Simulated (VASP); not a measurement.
VASP 6.6.1 run: LaN

INCAR

```
NBANDS = 15
LWAVE = .FALSE.
ENCUT = 520
NELM = 52
NSW = 0
GGA = CA
LCHARG = .FALSE.
SIGMA = 0.02
IBRION = -1
ISMEAR = -1
EDIFF = 1E-9
LASPH = .TRUE.
PREC = Accurate
ISIF = 2
LREAL = Auto
```

KPOINTS

```
KPOINTS created by Atomic Simulation Environment
0
Gamma
6 6 6
0 0 0
```

POSCAR

```
La N
 1.0000000000000000
    -0.0420000000000000    2.6960000000000002    2.7837000000000001
     2.8370000000000002   -0.1083000000000000    2.8500000000000001
     2.8045000000000000    2.7296999999999998   -0.0757000000000000
 La  N
   1   1
Cartesian
  5.4795480000000003  2.5959515299999998  2.8049459500000000
  1.4076153499999999  1.3535961599999999  1.3332308900000001
```

The recommended LDA PAW datasets give the neutral cell 16 valence electrons.

Command

```
mpirun -np 1 vasp_std
```

OSZICAR

```
N       E                     dE             d eps       ncg     rms          rms(c)
DAV:   1     0.135619526441E+03    0.13562E+03   -0.59665E+03  3432   0.151E+03
DAV:   2     0.479071148213E+00   -0.13514E+03   -0.11770E+03  4232   0.220E+02
DAV:   3    -0.200951711570E+02   -0.20574E+02   -0.19703E+02  4813   0.115E+02
DAV:   4    -0.207936390489E+02   -0.69847E+00   -0.69415E+00  5649   0.186E+01
DAV:   5    -0.208347958816E+02   -0.41157E-01   -0.41151E-01  4729   0.422E+00    0.104E+01
DAV:   6    -0.176811675221E+02    0.31536E+01   -0.34408E+01  5817   0.316E+01    0.616E+00
DAV:   7    -0.171966117157E+02    0.48456E+00   -0.34691E+00  5920   0.146E+01    0.246E+00
DAV:   8    -0.171296794280E+02    0.66932E-01   -0.27199E-01  5824   0.412E+00    0.638E-01
DAV:   9    -0.171266454537E+02    0.30340E-02   -0.26540E-02  6333   0.137E+00    0.318E-01
DAV:  10    -0.171268443011E+02   -0.19885E-03   -0.29627E-03  6054   0.480E-01    0.733E-02
DAV:  11    -0.171268293368E+02    0.14964E-04   -0.61907E-04  5937   0.155E-01    0.455E-02
DAV:  12    -0.171268159178E+02    0.13419E-04   -0.66680E-05  5633   0.662E-02    0.842E-03
DAV:  13    -0.171268161899E+02   -0.27213E-06   -0.37575E-06  5366   0.158E-02    0.507E-03
DAV:  14    -0.171268160967E+02    0.93222E-07   -0.10254E-06  5651   0.592E-03    0.102E-03
DAV:  15    -0.171268160730E+02    0.23682E-07   -0.22519E-07  4946   0.278E-03    0.384E-04
DAV:  16    -0.171268160734E+02   -0.39313E-09   -0.16076E-08  5061   0.926E-04    0.925E-05
DAV:  17    -0.171268160733E+02    0.90040E-10   -0.72893E-10  3833   0.353E-04
   1 F= -.17126816E+02 E0= -.17126816E+02  d E =-.554422E-12
```

From OUTCAR

```
k-points           NKPTS =    112   k-points in BZ     NKDIM =    112   number of bands    NBANDS=     15

   NELECT =      16.0000    total number of electrons

   dimension x,y,z NGX =    30 NGY =   30 NGZ =   30
   dimension x,y,z NGXF=    60 NGYF=   60 NGZF=   60

  energy-cutoff  :      520.00
  volume of cell :       44.86
      direct lattice vectors                 reciprocal lattice vectors
    -0.042000000  2.696000000  2.783700000    -0.173249544  0.182972433  0.179412235
     2.837000000 -0.108300000  2.850000000     0.173947460 -0.173968731  0.171112366
     2.804500000  2.729700000 -0.075700000     0.178011972  0.178724954 -0.170408439

 k-points in reciprocal lattice and weights: KPOINTS created by Atomic Simulation Env
   0.00000000  0.00000000  0.00000000       0.005
   0.16666667  0.00000000 -0.00000000       0.009
   0.33333333  0.00000000 -0.00000000       0.009
   0.50000000 -0.00000000 -0.00000000       0.005
   0.00000000  0.16666667 -0.00000000       0.009
   0.16666667  0.16666667 -0.00000000       0.009
   0.33333333  0.16666667  0.00000000       0.009
   0.50000000  0.16666667 -0.00000000       0.009
   ...

 E-fermi :   6.1442

 k-point     1 :       0.0000    0.0000    0.0000
  band No.  band energies     occupation
      1     -25.1560      2.00000
      2      -8.6811      2.00000
      3      -8.5517      2.00000
      4      -8.5084      2.00000
      5      -5.6657      2.00000
      6       3.6221      2.00000
      7       3.7421      2.00000
      8       3.9493      2.00000
      9       6.6239      0.00000
     10       9.2058      0.00000
     11       9.2234      0.00000
     12       9.3327      0.00000
     13       9.7775      0.00000
     14       9.7950      0.00000
     15       9.8209      0.00000

 k-point     2 :       0.1667    0.0000   -0.0000
  band No.  band energies     occupation
      1     -25.1233      2.00000
      2      -9.0448      2.00000
      3      -8.6824      2.00000
      4      -8.5783      2.00000
      5      -5.3307      2.00000
      6       3.7357      2.00000
      7       3.7743      2.00000
      8       4.0115      2.00000
      9       7.4469      0.00000
     10       9.1027      0.00000
     11       9.1602      0.00000
     12       9.3005      0.00000
     13       9.6526      0.00000
     14       9.7159      0.00000
     15       9.8174      0.00000

 k-point     3 :       0.3333    0.0000   -0.0000
  band No.  band energies     occupation
      1     -25.0568      2.00000
      2      -9.7684      2.00000
      3      -8.7631      2.00000
      4      -8.6669      2.00000
      5      -4.9483      2.00000
      6       3.9076      2.00000
      7       4.1157      2.00000
      8       4.4341      2.00000
      9       8.1237      0.00000
     10       9.0473      0.00000
     11       9.2221      0.00000
     12       9.3178      0.00000
     13       9.6441      0.00000
     14       9.6646      0.00000
     15       9.8239      0.00000

 ...

  Total       -1.8061729     -1.4072602     -1.5845123      0.4233307      0.1133848     -0.1357120
  in kB      -64.5119447    -50.2637885    -56.5947868     15.1203073      4.0498178     -4.8472889
  external PRESSURE =     -57.1235067 kB  Pullay stress =       0.0000000 kB

 POSITION                                       TOTAL-FORCE (eV/Angst)
 -----------------------------------------------------------------------------------
      5.47955      2.59595      2.80495         0.701110      0.308366     -0.497996
      1.40762      1.35360      1.33323        -0.701110     -0.308366      0.497996
 -----------------------------------------------------------------------------------
    total drift:                               -0.000167     -0.000171     -0.000478

  FREE ENERGIE OF THE ION-ELECTRON SYSTEM (eV)
  ---------------------------------------------------
  free  energy   TOTEN  =       -17.1268160733 eV

  energy  without entropy=      -17.1268160733  energy(sigma->0) =      -17.12681607
```

It converged. Results: gap between bands v and c on the k mesh 0.95 eV; least direct gap on the k mesh 1.87 eV; pressure -5.7 GPa; largest force 0.91 eV/Å. Band v is the last that the valence electrons fill when counted band by band, and c is the next.

On sound settings LDA gives a gap of 0.95 eV on its mesh and a pressure of -5.7 GPa for the intended cell.

The run took about 5.3 min on one core of a shared host (Intel Xeon Platinum 8488C) and held 0.18 GiB at most.
